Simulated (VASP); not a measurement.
# InRh2 (Fm-3m) in VASP: reference runs

Reference runs on InRh2: the cell as given.

All numbers are computed with VASP 6.6.1; they aren't measurements. Logs are shortened: lines on timing, memory, paths and dates and some standing lists are left out, and cuts for length are marked.

### 1 Starting point

Symmetry: Fm-3m, No. 225, cubic system. Conventional cell: a = 5.781 Å, b = 5.781 Å, c = 5.781 Å, α = 90.00°, β = 90.00°, γ = 90.00°. In (site symmetry m-3m) is surrounded by 8 Rh at 2.50 Å. Around Rh (site symmetry -43m) lie 4 In at 2.50 Å.

The cell was built by a generator and needn't be a form met in nature.

### 2 Single point, PBE

Contents of INCAR:

```
PREC = Accurate
ENCUT = 520
EDIFF = 1E-7
ISMEAR = -1
SIGMA = 0.05
LREAL = F
LASPH = T
NELM = 100
ALGO = Normal
ISIF = 2
LWAVE = F
LCHARG = F
GGA = PE
NBANDS = 28
```

Contents of KPOINTS:

```
Automatic mesh
0
Gamma
  8 8 8
```

Contents of POSCAR:

```
InRh2
1.0
    0.0000000000      2.8907046600      2.8907046600
    2.8907046600      0.0000000000      2.8907046600
    2.8907046600      2.8907046600      0.0000000000
In Rh
1 2
Direct
    0.0000000000      0.0000000000      0.0000000000
    0.2500000000      0.2500000000      0.2500000000
    0.7500000000      0.7500000000      0.7500000000
```

Potentials or basis: VASP PAW PBE potentials, release 64 (In_d, Rh_pv).

The run is started by

```bash
cat potpaw_PBE.64/In_d/POTCAR potpaw_PBE.64/Rh_pv/POTCAR > POTCAR
mpirun -np 1 vasp_std > vasp.out
```

OUTCAR:

```text
PREC = Accurate
   ENCUT = 520
   EDIFF = 1E-7
   ISMEAR = -1
   LREAL = F
   LASPH = T
   NELM = 100
   ISIF = 2
   GGA = PE

 ion  position               nearest neighbor table
   1  0.000  0.000  0.000-   3 2.50   3 2.50   3 2.50   2 2.50   3 2.50   2 2.50   2 2.50   2 2.50

   2  0.250  0.250  0.250-   1 2.50   1 2.50   1 2.50   1 2.50   3 2.89   3 2.89   3 2.89   3 2.89
                             3 2.89   3 2.89
   3  0.750  0.750  0.750-   1 2.50   1 2.50   1 2.50   1 2.50   2 2.89   2 2.89   2 2.89   2 2.89
                             2 2.89   2 2.89

  LATTYP: Found a face centered cubic cell.
 ALAT       =     5.7814093200

  Lattice vectors:

 A1 = (   0.0000000000,   2.8907046600,   2.8907046600)
 A2 = (   2.8907046600,   0.0000000000,   2.8907046600)
 A3 = (   2.8907046600,   2.8907046600,   0.0000000000)

Analysis of symmetry for initial positions (statically):
=====================================================================
 Subroutine PRICEL returns:
 Original cell was already a primitive cell.

 Routine SETGRP: Setting up the symmetry group for a
 face centered cubic supercell.

 Subroutine GETGRP returns: Found 48 space group operations
 (whereof 48 operations were pure point group operations)
 out of a pool of 48 trial point group operations.

The static configuration has the point symmetry O_h .

Analysis of symmetry for dynamics (positions and initial velocities):
=====================================================================
 Subroutine PRICEL returns:
 Original cell was already a primitive cell.

 Routine SETGRP: Setting up the symmetry group for a
 face centered cubic supercell.

 Subroutine GETGRP returns: Found 48 space group operations
 (whereof 48 operations were pure point group operations)
 out of a pool of 48 trial point group operations.

The dynamic configuration has the point symmetry O_h .

 Subroutine INISYM returns: Found 48 space group operations
 (whereof 48 operations are pure point group operations),
 and found     1 'primitive' translations

----------------------------------------------------------------------------------------

                                     Primitive cell

  volume of cell :      48.3105

  direct lattice vectors                    reciprocal lattice vectors
     0.000000000  2.890704660  2.890704660    -0.172968206  0.172968206  0.172968206
     2.890704660  0.000000000  2.890704660     0.172968206 -0.172968206  0.172968206
     2.890704660  2.890704660  0.000000000     0.172968206  0.172968206 -0.172968206

  length of vectors
     4.088073735  4.088073735  4.088073735     0.299589721  0.299589721  0.299589721

  position of ions in fractional coordinates (direct lattice)
     0.000000000  0.000000000  0.000000000
     0.250000000  0.250000000  0.250000000
     0.750000000  0.750000000  0.750000000

  ion indices of the primitive-cell ions
   primitive index   ion index
                 1           1
                 2           2
                 3           3

----------------------------------------------------------------------------------------

 KPOINTS: Automatic mesh

Automatic generation of k-mesh.
 Grid dimensions read from file:
 generate k-points for:    8    8    8

 Generating k-lattice:

  Cartesian coordinates                     Fractional coordinates (reciprocal lattice)
    -0.021621026  0.021621026  0.021621026     0.125000000  0.000000000  0.000000000
     0.021621026 -0.021621026  0.021621026     0.000000000  0.125000000  0.000000000
     0.021621026  0.021621026 -0.021621026     0.000000000  0.000000000  0.125000000

  Length of vectors
     0.037448715  0.037448715  0.037448715

  Shift w.r.t. Gamma in fractional coordinates (k-lattice)
     0.000000000  0.000000000  0.000000000

 Subroutine IBZKPT returns following result:
 ===========================================

 Found     29 irreducible k-points:

 Following reciprocal coordinates:
            Coordinates               Weight
  0.000000  0.000000  0.000000      1.000000
  0.125000  0.000000  0.000000      8.000000
  0.250000  0.000000  0.000000      8.000000
  0.375000  0.000000  0.000000      8.000000
  0.500000  0.000000  0.000000      4.000000
  0.125000  0.125000  0.000000      6.000000
[... 16 lines left out ...]
  0.500000  0.250000  0.125000     48.000000
 -0.375000  0.250000  0.125000     24.000000
 [... further k-points ...]
   k-points           NKPTS =     29   k-points in BZ     NKDIM =     29   number of bands    NBANDS=     28
   number of dos      NEDOS =    301   number of ions     NIONS =      3
   total plane-waves  NPLWV =  27000
   dimension x,y,z NGX =    30 NGY =   30 NGZ =   30
   dimension x,y,z NGXF=    60 NGYF=   60 NGZF=   60
   ions per type =               1   2
   NGX,Y,Z   is equivalent  to a cutoff of  12.20, 12.20, 12.20 a.u.
   NGXF,Y,Z  is equivalent  to a cutoff of  24.40, 24.40, 24.40 a.u.
 SYSTEM =  unknown system
   PREC   = accura    normal or accurate (medium, high low for compatibility)
   ISTART =      0    job   : 0-new  1-cont  2-samecut
   ICHARG =      2    charge: 1-file 2-atom 10-const
   ISPIN  =      1    spin polarized calculation?
   LNONCOLLINEAR =      F non collinear calculations
   LSORBIT =      F    spin-orbit coupling
   LASPH  =      T    aspherical Exc in radial PAW
   ENCUT  =  520.0 eV  38.22 Ry    6.18 a.u.   7.60  7.60  7.60*2*pi/ulx,y,z
   NELM   =    100;   NELMIN=  2; NELMDL= -5     # of ELM steps
   EDIFF  = 0.1E-06   stopping-criterion for ELM
   LREAL  =      F    real-space projection
   EDIFFG = 0.1E-05   stopping-criterion for IOM
   NSW    =      0    number of steps for IOM
   IBRION =     -1    ionic relax: 0-MD 1-quasi-New 2-CG
   NFREE  =      0    steps in history (QN), initial steepest desc. (CG)
   ISIF   =      2    stress and relaxation
   ISYM   =      2    0-nonsym 1-usesym 2-fastsym
   POTIM  = 0.5000    time-step for ionic-motion
   TEBEG  =    0.0;   TEEND  =   0.0 temperature during run
   PSTRESS=    0.0 pullay stress
   NELECT =      43.0000    total number of electrons
   NUPDOWN=      -1.0000    fix difference up-down
   EMIN   =  10.00;   EMAX   =-10.00  energy-range for DOS
   EFERMI =   0.00;   METHOD = LEGACY
   ISMEAR =    -1;   SIGMA  =   0.05  broadening in eV -4-tet -1-fermi 0-gaus
   EFERMI_NEDOS =   21; number of points for ismear=-14 and -15
   IALGO  =     38    algorithm
   IMIX   =      4    mixing-type and parameters
     AMIX     =   0.40;   BMIX     =  1.00
     AMIX_MAG =   1.60;   BMIX_MAG =  1.00
  volume/ion in A,a.u.               =      16.10       108.67
  Fermi-wavevector in a.u.,A,eV,Ry     =   1.574770  2.975885 33.741115  2.479902
  Thomas-Fermi vector in A             =   2.675855
   LORBIT       =      0    0 simple, 1 ext, 2 COOP (PROOUT), +10 PAW based schemes
   GGA     = PE    functional components
   LHFCALC =     F    Hartree Fock is set to
   AEXX    =    0.0000 exact exchange contribution
   IVDW    =     0    specifies the selected vdW correction
   LEPSILON=     F    determine dielectric tensor
   LRPA    =     F    only Hartree local field effects (RPA)
 non-spin polarized calculation
  energy-cutoff  :      520.00
  volume of cell :       48.31
 maximum number of plane-waves:      1316
   NGX = 15   NGY = 15   NGZ = 15

 number of electron      43.0000001 magnetization

 Free energy of the ion-electron system (eV)
  ---------------------------------------------------
  ext. energy  EPLUGINS =         0.00000000
  ---------------------------------------------------
  free energy    TOTEN  =       -15.33128524 eV

  energy without entropy =      -15.30126666  energy(sigma->0) =      -15.31627595

 E-fermi :  10.0170     XC(G=0): -12.7015

 val. band max:        9.9984742931   @ k =   0.1250   0.0000   0.0000
 cond. band min:      10.0260121679   @ k =   0.5000   0.0000   0.0000
 fundamental gap:      0.0275378748
 Fermi energy:        10.0169724418

 k-point     1 :       0.0000    0.0000    0.0000
  band No.  band energies     occupation
      1     -35.5726      2.00000
      2     -35.5726      2.00000
      3     -35.5726      2.00000
      4     -35.4108      2.00000
      5     -35.4108      2.00000
      6     -35.4108      2.00000
[... 20 lines left out ...]
     27      19.4353      0.00000
     28      19.4353      0.00000

 k-point     2 :       0.1250    0.0000    0.0000
  band No.  band energies     occupation
      1     -35.5666      2.00000
      2     -35.5666      2.00000
      3     -35.5664      2.00000
      4     -35.4185      2.00000
      5     -35.4171      2.00000
      6     -35.4171      2.00000
[... 20 lines left out ...]
     27      19.6711      0.00000
     28      19.6712      0.00000

 k-point     3 :       0.2500    0.0000    0.0000
  band No.  band energies     occupation
      1     -35.5494      2.00000
      2     -35.5493      2.00000
      3     -35.5493      2.00000
      4     -35.4390      2.00000
      5     -35.4350      2.00000
      6     -35.4350      2.00000
[... 20 lines left out ...]
     27      19.8790      0.00000
     28      19.8795      0.00000

 k-point     4 :       0.3750    0.0000    0.0000
  band No.  band energies     occupation
      1     -35.5251      2.00000
      2     -35.5234      2.00000
      3     -35.5234      2.00000
      4     -35.4667      2.00000
      5     -35.4615      2.00000
      6     -35.4615      2.00000
[... 578 lines left out ...]
     27      19.5107      0.00000
     28      20.6079      0.00000

 k-point    23 :       0.5000    0.2500    0.1250
  band No.  band energies     occupation
      1     -35.5832      2.00000
      2     -35.5445      2.00000
      3     -35.5253      2.00000
      4     -35.4612      2.00000
      5     -35.4449      2.00000
      6     -35.4033      2.00000
[... 20 lines left out ...]
     27      20.1437      0.00000
     28      21.4879      0.00000

 k-point    24 :      -0.3750    0.2500    0.1250
  band No.  band energies     occupation
      1     -35.5716      2.00000
      2     -35.5680      2.00000
      3     -35.4944      2.00000
      4     -35.4925      2.00000
      5     -35.4196      2.00000
      6     -35.4176      2.00000
[... 20 lines left out ...]
     27      19.9672      0.00000
     28      23.0889      0.00000

 [... further k-points ...]

------------------------ aborting loop because EDIFF is reached ----------------------------------------

  FORCE on cell =-STRESS in cart. coord.  units (eV):
  Direction    XX          YY          ZZ          XY          YZ          ZX
  --------------------------------------------------------------------------------------
  -------------------------------------------------------------------------------------
  Total        9.9603048      9.9603048      9.9603048     -0.0000000     -0.0000000      0.0000000
  in kB      330.3254600    330.3254600    330.3254600     -0.0000000     -0.0000000      0.0000000
  external PRESSURE =     330.3254600 kB  Pullay stress =       0.0000000 kB

 VOLUME and BASIS-vectors are now :
 -----------------------------------------------------------------------------
  energy-cutoff  :      520.00
  volume of cell :       48.31
      direct lattice vectors                 reciprocal lattice vectors
     0.000000000  2.890704660  2.890704660    -0.172968206  0.172968206  0.172968206
     2.890704660  0.000000000  2.890704660     0.172968206 -0.172968206  0.172968206
     2.890704660  2.890704660  0.000000000     0.172968206  0.172968206 -0.172968206

 POSITION                                       TOTAL-FORCE (eV/Angst)
 -----------------------------------------------------------------------------------
      0.00000      0.00000      0.00000        -0.000000      0.000000     -0.000000
      1.44535      1.44535      1.44535         0.000000     -0.000000     -0.000000
      4.33606      4.33606      4.33606        -0.000000      0.000000      0.000000
 -----------------------------------------------------------------------------------
    total drift:                                0.000000     -0.000000      0.000000

  FREE ENERGIE OF THE ION-ELECTRON SYSTEM (eV)
  ---------------------------------------------------
  free  energy   TOTEN  =       -15.3312852390 eV

  energy  without entropy=      -15.3012666607  energy(sigma->0) =      -15.31627595
```

It took 84 s on 1 thread of AMD EPYC, shared host; peak memory 0.15 GiB.

Results:

| Quantity | Value |
| --- | --- |
| Free energy | -15.3313 eV |
| Pressure | 33.0 GPa |
| Band gap on the k mesh | none (metal or under the smearing width) |

Caveat: the pressure on the cell as given is tens of GPa.
